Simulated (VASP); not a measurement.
Method: PBE GGA, VASP's PBE PAW potentials (set 64) (plane waves; VASP).

Input for VASP

KPOINTS:
```
Automatic mesh
0
Gamma
11 11 1
0 0 0
```

POSCAR:
```
Ni(100) slab
1
    2.4861497864     0.0000000000     0.0000000000
    0.0000000000     2.4861497864     0.0000000000
    0.0000000000     0.0000000000    25.5305665127
Ni
6
Direct
  1.0000000000   0.5000000000   0.3289970146
  0.5000000000   1.0000000000   0.3955527058
  0.0000000000   0.5000000000   0.4653993546
  0.5000000000   1.0000000000   0.5346006454
  0.0000000000   0.5000000000   0.6044472942
  0.5000000000   1.0000000000   0.6710029854
```

INCAR:
```
SYSTEM  =  Ni(100) slab
PREC  =  Normal; ENCUT  =  400; LREAL  =  F
LASPH  =  T
EDIFF  =  1E-6; NELM  =  100; NELMIN  =  4
ALGO  =  Normal; LMAXMIX  =  4
ISMEAR  =  1; SIGMA  =  0.1
GGA  =  PE
ISPIN  =  2; MAGMOM  =  6*0.8
LWAVE  =  F; LCHARG  =  F; LORBIT  =  11
LVHAR  =  T
DIPOL  =  0.5 0.5 0.5
LDIPOL  =  T; IDIPOL  =  3
```

POTCAR, in this order: Ni (PBE.64 set). Program: vasp_std. Read from the step before: WAVECAR.

The resulting files:

OSZICAR:
```
       N       E                     dE             d eps       ncg     rms          rms(c)
DAV:   1    -0.311638807442E+02   -0.31164E+02   -0.12912E-01  5206   0.504E+00    0.339E+00
DAV:   2    -0.359578888215E+02   -0.47940E+01   -0.21115E+01  4380   0.765E+01    0.295E+01
DAV:   3    -0.312419885813E+02    0.47159E+01   -0.10164E+01  3864   0.510E+01    0.699E+00
DAV:   4    -0.311119255108E+02    0.13006E+00   -0.84772E-01  4482   0.160E+01    0.135E+00
DAV:   5    -0.311234233880E+02   -0.11498E-01   -0.14688E-01  3488   0.476E+00    0.147E+00
DAV:   6    -0.311295556414E+02   -0.61323E-02   -0.17287E-02  3252   0.180E+00    0.126E+00
DAV:   7    -0.311298763671E+02   -0.32073E-03   -0.30354E-03  5068   0.945E-01    0.721E-01
DAV:   8    -0.311307329073E+02   -0.85654E-03   -0.31882E-03  4924   0.986E-01    0.189E-01
DAV:   9    -0.311312343263E+02   -0.50142E-03   -0.82044E-04  3482   0.272E-01    0.129E-01
DAV:  10    -0.311314351227E+02   -0.20080E-03   -0.72074E-05  4612   0.128E-01    0.692E-02
DAV:  11    -0.311315629375E+02   -0.12781E-03   -0.40309E-05  3722   0.766E-02    0.318E-02
DAV:  12    -0.311315971747E+02   -0.34237E-04   -0.14370E-05  3432   0.401E-02    0.120E-02
DAV:  13    -0.311315305632E+02    0.66612E-04   -0.59616E-06  3214   0.263E-02    0.819E-03
DAV:  14    -0.311315358662E+02   -0.53030E-05   -0.15982E-06  2188   0.147E-02    0.110E-02
DAV:  15    -0.311315499490E+02   -0.14083E-04   -0.18003E-06  2268   0.635E-03    0.140E-02
DAV:  16    -0.311315902954E+02   -0.40346E-04   -0.12330E-06  2140   0.178E-02    0.613E-03
DAV:  17    -0.311316684356E+02   -0.78140E-04   -0.54840E-07  2060   0.594E-03    0.525E-03
DAV:  18    -0.311317233884E+02   -0.54953E-04   -0.71303E-07  2104   0.893E-03    0.256E-03
DAV:  19    -0.311317428077E+02   -0.19419E-04   -0.31785E-07  2010   0.622E-03    0.837E-04
DAV:  20    -0.311317457758E+02   -0.29681E-05   -0.25640E-07  1938   0.304E-03    0.115E-03
DAV:  21    -0.311317454681E+02    0.30772E-06   -0.25155E-08  1920   0.210E-03
   1 F= -.31131745E+02 E0= -.31133001E+02  d E =0.376640E-02  mag=     3.9193
```

**OUTCAR**
```
------------------------ aborting loop because EDIFF is reached ----------------------------------------
  FORCE on cell =-STRESS in cart. coord.  units (eV):
  Direction    XX          YY          ZZ          XY          YZ          ZX
  --------------------------------------------------------------------------------------
  Total       -1.9341494     -1.9341494     -0.6021179      0.0000000      0.0000000      0.0000000
  in kB      -19.6374714    -19.6374714     -6.1133197      0.0000000      0.0000000      0.0000000
  external PRESSURE =     -15.1294208 kB  Pullay stress =       0.0000000 kB
  volume of cell :      157.80
      direct lattice vectors                 reciprocal lattice vectors
     2.486149786  0.000000000  0.000000000     0.402228380  0.000000000  0.000000000
     0.000000000  2.486149786  0.000000000     0.000000000  0.402228380  0.000000000
     0.000000000  0.000000000 25.530566513     0.000000000  0.000000000  0.039168735
 POSITION                                       TOTAL-FORCE (eV/Angst)
 -----------------------------------------------------------------------------------
      0.00000      1.24307      8.39948         0.000000     -0.000000      0.027891
      1.24307      0.00000     10.09868        -0.000000      0.000000      0.021132
      0.00000      1.24307     11.88191        -0.000000      0.000000     -0.021215
      1.24307      0.00000     13.64866         0.000000      0.000000      0.021215
      0.00000      1.24307     15.43188         0.000000      0.000000     -0.021132
      1.24307      0.00000     17.13109         0.000000      0.000000     -0.027891
 -----------------------------------------------------------------------------------
    total drift:                                0.000000      0.000000      0.000000
  FREE ENERGIE OF THE ION-ELECTRON SYSTEM (eV)
  ---------------------------------------------------
  free  energy   TOTEN  =       -31.1317454681 eV

  energy  without entropy=      -31.1355118653  energy(sigma->0) =      -31.13300093

 total charge

# of ion       s       p       d       tot
------------------------------------------
    1        0.479   0.353   8.321   9.153
    2        0.499   0.506   8.312   9.317
    3        0.494   0.490   8.311   9.295
    4        0.494   0.490   8.311   9.295
    5        0.499   0.506   8.312   9.317
    6        0.479   0.353   8.321   9.153
--------------------------------------------------
tot          2.944   2.698  49.886  55.529

 magnetization (x)

# of ion       s       p       d       tot
------------------------------------------
    1       -0.003  -0.020   0.748   0.725
    2       -0.008  -0.026   0.685   0.651
    3       -0.007  -0.025   0.663   0.630
    4       -0.007  -0.025   0.663   0.630
    5       -0.008  -0.026   0.685   0.651
    6       -0.003  -0.020   0.748   0.725
--------------------------------------------------
tot         -0.036  -0.142   4.191   4.012
```
(Selected blocks of OUTCAR.)

The cell is a thin slab with vacuum, built from Ni (fcc): (100) face.
